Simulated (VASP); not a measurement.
A 63-atom supercell of GaAs (zinc blende) holds Sn on the Ga site with a neighbouring As vacancy in charge state -1. It is relaxed twice, with the total moment held at 1 and at 3 μB. These are PBE GGA, VASP's PBE PAW potentials (set 64) (plane waves; VASP) values and carry that method's errors. Numerical set-up: PREC = Normal, LREAL = Auto, ISYM = 0, NELECT = 253.0, EDIFF = 1E-5, 400 eV cut-off, 1×1×1 Γ-centred mesh, Gaussian smearing of 0.050 eV, potentials Ga As Sn.

The cell is charged, with a uniform compensating background. The supercell is sampled at Γ alone, which is coarse: total energies, pressure and levels can be off, energies of defects by several tenths of an eV.

Task: Which spin state lies lower, and by how much?

Result: The state with 1 μB lies lower, by 0.49 eV.

The cell is a supercell with a defect, built from GaAs (zinc blende).
